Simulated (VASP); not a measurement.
Calculation: revTPSS meta-GGA, VASP's PBE PAW potentials (set 64) (plane waves; VASP 6.6.1).

VASP ran on this input.

File KPOINTS:
```
Automatic mesh
0
Gamma
8 8 8
0 0 0
```

### INCAR
```
! general
SYSTEM =AuAl2
PREC   =Accurate
ENCUT  =520
LREAL  =F
LASPH  =T

! electronic loop
EDIFF  =1E-6
NELM   =100
ALGO   =Normal
LMAXMIX=6
LMIXTAU=T

! smearing
ISMEAR =1
SIGMA  =0.1

! functional
METAGGA=RTPSS

! ions
IBRION =2
NSW    =60
ISIF   =3
EDIFFG =-0.02

! output
LWAVE  =F
LCHARG =F
```

File POSCAR:
```
AuAl2
1
    0.0000000000     3.0000000000     3.0000000000
    3.0000000000     0.0000000000     3.0000000000
    3.0000000000     3.0000000000     0.0000000000
Al Au
2 1
Direct
  0.2500000000   0.2500000000   0.2500000000
  0.7500000000   0.7500000000   0.7500000000
  0.0000000000   0.0000000000   0.0000000000
```

POTCAR, in this order: Al Au (PBE.64 set). Program: vasp_std.

Unless said otherwise, spin-orbit coupling is left out, though it shifts the bands of the heavy elements here.

Question: Predict the energy per atom (σ→0), band gap (on the k-mesh).

Answer: 
| Item | Result |
|---|---|
| energy per atom (σ→0) | 8.854 eV/atom |
| band gap (on the k-mesh) | none (metal, semimetal or under 0.01 eV) |

File OSZICAR:
```
...
DAV:  11     0.265623146729E+02   -0.18324E-02   -0.69196E-03   780   0.874E-01    0.101E-01
DAV:  12     0.265621509925E+02   -0.16368E-03   -0.11585E-03   736   0.373E-01    0.610E-02
DAV:  13     0.265618362891E+02   -0.31470E-03   -0.22525E-04   744   0.183E-01    0.271E-02
DAV:  14     0.265618304600E+02   -0.58291E-05   -0.73502E-05   768   0.102E-01    0.115E-02
DAV:  15     0.265618272648E+02   -0.31953E-05   -0.13550E-05   748   0.483E-02    0.305E-03
DAV:  16     0.265618253529E+02   -0.19119E-05   -0.29857E-06   780   0.246E-02    0.789E-04
DAV:  17     0.265618249981E+02   -0.35478E-06   -0.29776E-07   484   0.810E-03
   1 F= 0.26561825E+02 E0= 0.26562118E+02  d E =0.265618E+02
```

The compound is AuAl2 in the fluorite structure. The relaxation, cell included, stopped at its first step, since the starting cell already met the force criterion at this level. The energy counts from the PBE reference atoms of the potentials, so its positive sign doesn't mean that the crystal is unbound. The electron count is odd and the run is not spin-polarised, which forces a metal.
